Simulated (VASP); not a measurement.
Method: HSE06 screened hybrid, VASP's PBE PAW potentials (set 64) (plane waves; VASP).

Input for VASP

File KPOINTS:
```
Automatic mesh
0
Gamma
1 1 1
0 0 0
```

### POSCAR
```
AlZn35O36
1
    4.9323206973    -8.5430314063     0.0000000000
    4.9323206973     8.5430314063     0.0000000000
    0.0000000000     0.0000000000    10.5847754337
Zn O Al
35 36 1
Direct
  0.2219997288   0.1106877118   0.2499626454
  0.1114382218   0.2227669467   0.0010786615
  0.2220746512   0.1108305906   0.7512554111
  0.1110487536   0.2209736317   0.5010573299
  0.2229240723   0.4448379792   0.2505350563
  0.1113934162   0.5553428550   0.0010852475
  0.2214073555   0.4441096674   0.7499148244
  0.1109158737   0.5566745103   0.5010410785
  0.2219873192   0.7779516180   0.2499865961
  0.1110912459   0.8888833573   0.0002188122
  0.2221156634   0.7779331153   0.7513008897
  0.1109381200   0.8887045699   0.5004988547
  0.5560914527   0.1113556356   0.2499362768
  0.4446897122   0.2227680951   0.0011330742
  0.5553898679   0.1110183862   0.7512122890
  0.4430625739   0.2208209165   0.5010615647
  0.5549739444   0.4448215252   0.2506186489
  0.4444724535   0.5555863959   0.0012084778
  0.5557934200   0.4440536985   0.7498915339
  0.5550741654   0.7768552567   0.2506633317
  0.4447095836   0.8885678499   0.0011730918
  0.5558337230   0.7784002927   0.7498482058
  0.4431507216   0.8887925766   0.5010727155
  0.8885825521   0.1112869022   0.2499447314
  0.7777771299   0.2222394322   0.0002777689
  0.8889398711   0.1109657749   0.7511733323
  0.7777416169   0.2221756031   0.5018835836
  0.8885219246   0.4439206645   0.2499183041
  0.7771752810   0.5552914446   0.0011512826
  0.8889182813   0.4446328720   0.7511174720
  0.7785802339   0.5565694115   0.5010550726
  0.8892857202   0.7779059790   0.2500034877
  0.7771923179   0.8885414245   0.0011571201
  0.8891147170   0.7778675251   0.7513617558
  0.7788300892   0.8887111229   0.5011126863
  0.2224492655   0.1116756383   0.4395662701
  0.1117834612   0.2238338503   0.1917464238
  0.2225676069   0.1117302454   0.9405000429
  0.1117487158   0.2229896601   0.6893658548
  0.2431980096   0.4549360701   0.4461285986
  0.1116819662   0.5546183123   0.1917281384
  0.2237229075   0.4452254044   0.9378598482
  0.1116802954   0.5555047155   0.6893414257
  0.2224973250   0.7773256394   0.4395834834
  0.1110756653   0.8888657359   0.1900660958
  0.2225872659   0.7775023332   0.9405463961
  0.1110523712   0.8888509969   0.6898175502
  0.5553401337   0.1109402774   0.4402386807
  0.4453755493   0.2238510656   0.1918073696
  0.5549493820   0.1107681817   0.9405371451
  0.4445647725   0.2229572663   0.6893601512
  0.5446804741   0.4548398843   0.4461891443
  0.4442865211   0.5554853679   0.1905141984
  0.5548021121   0.4451549380   0.9378517037
  0.4442875885   0.5555123305   0.6712847161
  0.5448797433   0.7564777879   0.4462241798
  0.4453478296   0.8881558766   0.1918568843
  0.5547961340   0.7762746566   0.9378136566
  0.4445462036   0.8882713947   0.6893868081
  0.8888397758   0.1108725054   0.4402627332
  0.7777838652   0.2222254716   0.1901214534
  0.8891656194   0.1107721551   0.9405161319
  0.7777727294   0.2222170564   0.6906602990
  0.8887361960   0.4445073505   0.4402368543
  0.7759389194   0.5545315453   0.1918252598
  0.8891701672   0.4450480356   0.9404641901
  0.7769114894   0.5554437945   0.6893691256
  0.8880128658   0.7772193602   0.4395897079
  0.7760592933   0.8880690898   0.1918477022
  0.8882303718   0.7774282717   0.9405863959
  0.7769776262   0.8881760266   0.6894179369
  0.4442360069   0.5555003695   0.5005282287
```

**INCAR**
```
AEXX = 0.25
ALGO = Normal
EDIFF = 1E-5
ENCUT = 400
GGA = PE
HFSCREEN = 0.2
ISIF = 0
ISMEAR = 0
ISYM = 0
LASPH = .TRUE.
LCHARG = .FALSE.
LHFCALC = .TRUE.
LMAXMIX = 4
LREAL = Auto
LWAVE = .FALSE.
NELECT = 640.0
NELM = 50
NELMIN = 4
PREC = Normal
PRECFOCK = Fast
SIGMA = 0.05
SYSTEM = AlZn35O36
```

POTCAR, in this order: Zn O Al (PBE.64 set). Program: vasp_gam. Read from the step before: WAVECAR.

The resulting files:

### OSZICAR
```
       N       E                     dE             d eps       ncg     rms          rms(c)
DAV:   1    -0.413926585005E+03   -0.41393E+03   -0.23580E+01   972   0.434E+01    0.114E+01
DAV:   2    -0.413777460154E+03    0.14912E+00   -0.11505E+01   945   0.142E+01    0.658E+00
DAV:   3    -0.413808618107E+03   -0.31158E-01   -0.92665E-01  1014   0.426E+00    0.475E+00
DAV:   4    -0.413813170047E+03   -0.45519E-02   -0.15928E-01   870   0.101E+00    0.297E+00
DAV:   5    -0.413808422237E+03    0.47478E-02   -0.61841E-03  1032   0.434E-01    0.180E+00
DAV:   6    -0.413806423112E+03    0.19991E-02   -0.17231E-03  1122   0.165E-01    0.102E+00
DAV:   7    -0.413805897590E+03    0.52552E-03   -0.95057E-04   897   0.738E-02    0.599E-01
DAV:   8    -0.413805700166E+03    0.19742E-03   -0.14029E-04   780   0.387E-02    0.349E-01
DAV:   9    -0.413805633805E+03    0.66361E-04   -0.77581E-05   870   0.217E-02    0.202E-01
DAV:  10    -0.413805606477E+03    0.27328E-04   -0.84140E-06   474   0.170E-02    0.120E-01
DAV:  11    -0.413805595514E+03    0.10963E-04   -0.14611E-05   483   0.977E-03    0.666E-02
DAV:  12    -0.413805590468E+03    0.50462E-05   -0.25157E-06   429   0.780E-03
   1 F= -.41380559E+03 E0= -.41380559E+03  d E =-.498791E-13
```

### OUTCAR
```
------------------------ aborting loop because EDIFF is reached ----------------------------------------
  volume of cell :      892.02
      direct lattice vectors                 reciprocal lattice vectors
     4.932320697 -8.543031406  0.000000000     0.101372159 -0.058527234  0.000000000
     4.932320697  8.543031406  0.000000000     0.101372159  0.058527234  0.000000000
     0.000000000  0.000000000 10.584775434     0.000000000  0.000000000  0.094475316
  FREE ENERGIE OF THE ION-ELECTRON SYSTEM (eV)
  ---------------------------------------------------
  free  energy   TOTEN  =      -413.8055904676 eV

  energy  without entropy=     -413.8055904676  energy(sigma->0) =     -413.80559047

  exchange ACFDT corr.  =         0.00000000  see jH, gK, PRB 81, 115126
```
(Selected blocks of OUTCAR.)

The cell is charged, with a uniform compensating background. The supercell is sampled at Γ alone, which is coarse: total energies, pressure and levels can be off, energies of defects by several tenths of an eV.

The cell is a supercell with a defect, built from ZnO (wurtzite): Al_Zn, charge -1. Al on a Zn site is a shallow donor, so at this charge two electrons fill the bottom of the conduction band: the energy is not that of a deep level bound to the defect. The cell's shape comes from a PBE relaxation. The run is not spin-polarised, so no state with unpaired spins was tried.
